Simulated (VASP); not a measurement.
Level of theory: PBEsol GGA, VASP's PBE PAW potentials (set 64) (plane waves; VASP).

A VASP calculation is set up with these files.

POSCAR:
```
InAs
1
    0.0000000000     3.0448413699     3.0448413699
    3.0448413699     0.0000000000     3.0448413699
    3.0448413699     3.0448413699    -0.0000000000
In As
1 1
Direct
  0.0000000000   0.0000000000   0.0000000000
  0.2500000000   0.2500000000   0.2500000000
```

**INCAR**
```
ALGO  =  Normal
EDIFF  =  1E-6
EDIFFG  =  -0.01
ENCUT  =  400
GGA  =  PS
IBRION  =  2
ISIF  =  3
ISMEAR  =  1
LASPH  =  .True.
LCHARG  =  .False.
LMAXMIX  =  4
LREAL  =  .False.
LWAVE  =  .False.
NELM  =  100
NSW  =  60
PREC  =  Accurate
SIGMA  =  0.1
SYSTEM  =  InAs
```

KPOINTS:
```
Automatic mesh
0
Gamma
9 9 9
0 0 0
```

POTCAR, in this order: In_d As (PBE.64 set). Program: vasp_std.

Output of the run:

File OUTCAR:
```
 ion  position               nearest neighbor table
   1  0.000  0.000  0.000-   2 2.64   2 2.64   2 2.64   2 2.64
   2  0.250  0.250  0.250-   1 2.64   1 2.64   1 2.64   1 2.64
  LATTYP: Found a face centered cubic cell.
 ALAT       =     6.0896827398
 Subroutine PRICEL returns:
 Original cell was already a primitive cell.
 Subroutine GETGRP returns: Found 24 space group operations
The static configuration has the point symmetry T_d .
The dynamic configuration has the point symmetry T_d .
 Subroutine INISYM returns: Found 24 space group operations
 Subroutine IBZKPT returns following result:
 Found     35 irreducible k-points:

 Following reciprocal coordinates:
            Coordinates               Weight
  0.000000  0.000000  0.000000      1.000000
  0.111111  0.000000  0.000000      8.000000
  0.222222  0.000000  0.000000      8.000000
  0.333333  0.000000  0.000000      8.000000
  0.444444  0.000000  0.000000      8.000000
  0.111111  0.111111  0.000000      6.000000
  0.222222  0.111111  0.000000     24.000000
  0.333333  0.111111  0.000000     24.000000
  0.444444  0.111111  0.000000     24.000000
 -0.444444  0.111111  0.000000     24.000000
 -0.333333  0.111111  0.000000     24.000000
 -0.222222  0.111111  0.000000     24.000000
 -0.111111  0.111111  0.000000     12.000000
  0.222222  0.222222  0.000000      6.000000
  0.333333  0.222222  0.000000     24.000000
  0.444444  0.222222  0.000000     24.000000
 -0.444444  0.222222  0.000000     24.000000
 -0.333333  0.222222  0.000000     24.000000
 -0.222222  0.222222  0.000000     12.000000
  0.333333  0.333333  0.000000      6.000000
  0.444444  0.333333  0.000000     24.000000
 -0.444444  0.333333  0.000000     24.000000
 -0.333333  0.333333  0.000000     12.000000
  0.444444  0.444444  0.000000      6.000000
 -0.444444  0.444444  0.000000     12.000000
  0.333333  0.222222  0.111111     24.000000
  0.444444  0.222222  0.111111     48.000000
 -0.444444  0.222222  0.111111     48.000000
  0.444444  0.333333  0.111111     24.000000
 -0.444444  0.333333  0.111111     48.000000
 -0.333333  0.333333  0.111111     48.000000
 -0.222222  0.333333  0.111111     24.000000
 -0.444444  0.444444  0.111111     24.000000
 -0.333333  0.444444  0.111111     24.000000
 -0.333333  0.444444  0.222222     24.000000
   k-points           NKPTS =     35   k-points in BZ     NKDIM =     35   number of bands    NBANDS=     13
   number of dos      NEDOS =    301   number of ions     NIONS =      2
   total plane-waves  NPLWV =  21952
   dimension x,y,z NGX =    28 NGY =   28 NGZ =   28
   dimension x,y,z NGXF=    56 NGYF=   56 NGZF=   56
   ions per type =               1   1
   PREC   = accura    normal or accurate (medium, high low for compatibility)
   ISTART =      0    job   : 0-new  1-cont  2-samecut
   ICHARG =      2    charge: 1-file 2-atom 10-const
   ISPIN  =      1    spin polarized calculation?
   LNONCOLLINEAR =      F non collinear calculations
   LSORBIT =      F    spin-orbit coupling
   INIWAV =      1    electr: 0-lowe 1-rand  2-diag
   ENCUT  =  400.0 eV  29.40 Ry    5.42 a.u.   7.02  7.02  7.02*2*pi/ulx,y,z
   NELM   =    100;   NELMIN=  2; NELMDL= -5     # of ELM steps
   EDIFF  = 0.1E-05   stopping-criterion for ELM
   LREAL  =      F    real-space projection
   NLSPLINE    = F    spline interpolate recip. space projectors
   LMAXMIX     =    4 max onsite mixed and CHGCAR
   VOSKOWN=      0    Vosko Wilk Nusair interpolation
   EDIFFG = -.1E-01   stopping-criterion for IOM
   NSW    =     60    number of steps for IOM
   NBLOCK =      1;   KBLOCK =     60    inner block; outer block
   IBRION =      2    ionic relax: 0-MD 1-quasi-New 2-CG
...
```

OSZICAR:
```
       N       E                     dE             d eps       ncg     rms          rms(c)
DAV:   1     0.103535240539E+03    0.10354E+03   -0.73671E+03   910   0.123E+03
DAV:   2    -0.145152708985E+01   -0.10499E+03   -0.10190E+03   935   0.290E+02
DAV:   3    -0.859530823125E+01   -0.71438E+01   -0.70934E+01  1200   0.831E+01
DAV:   4    -0.877169709957E+01   -0.17639E+00   -0.17624E+00  1045   0.153E+01
DAV:   5    -0.877899520964E+01   -0.72981E-02   -0.72978E-02  1300   0.260E+00    0.430E+00
DAV:   6    -0.851977202748E+01    0.25922E+00   -0.45797E-01  1351   0.136E+01    0.238E+00
DAV:   7    -0.848990080469E+01    0.29871E-01   -0.12847E-01  1283   0.387E+00    0.671E-01
DAV:   8    -0.848825954239E+01    0.16413E-02   -0.12767E-02  1114   0.164E+00    0.208E-01
DAV:   9    -0.848851104546E+01   -0.25150E-03   -0.10847E-03  1125   0.419E-01    0.113E-01
DAV:  10    -0.848855845928E+01   -0.47414E-04   -0.12241E-04  1392   0.143E-01    0.765E-02
DAV:  11    -0.848857427991E+01   -0.15821E-04   -0.53288E-05  1020   0.104E-01    0.476E-02
DAV:  12    -0.848857438089E+01   -0.10097E-06   -0.56037E-06   985   0.202E-02
   1 F= -.84885744E+01 E0= -.84886498E+01  d E =-.848857E+01
```

### OUTCAR
```
------------------------ aborting loop because EDIFF is reached ----------------------------------------
  FORCE on cell =-STRESS in cart. coord.  units (eV):
  Direction    XX          YY          ZZ          XY          YZ          ZX
  --------------------------------------------------------------------------------------
  Total       -0.0014219     -0.0014219     -0.0014219      0.0000000     -0.0000000      0.0000000
  in kB       -0.0403506     -0.0403506     -0.0403506      0.0000000     -0.0000000      0.0000000
  external PRESSURE =      -0.0403506 kB  Pullay stress =       0.0000000 kB
  volume of cell :       56.46
      direct lattice vectors                 reciprocal lattice vectors
     0.000000000  3.044841370  3.044841370    -0.164212167  0.164212167  0.164212167
     3.044841370  0.000000000  3.044841370     0.164212167 -0.164212167  0.164212167
     3.044841370  3.044841370  0.000000000     0.164212167  0.164212167 -0.164212167
  FREE ENERGIE OF THE ION-ELECTRON SYSTEM (eV)
  ---------------------------------------------------
  free  energy   TOTEN  =        -8.4885743809 eV

  energy  without entropy=       -8.4888007437  energy(sigma->0) =       -8.48864984

 reached required accuracy - stopping structural energy minimisation
```
(Selected blocks of OUTCAR.)

The structure was generated: InAs was put into the zinc blende type (F-43m), which need not be its known phase. It was relaxed first. The start is the result of an earlier pass.
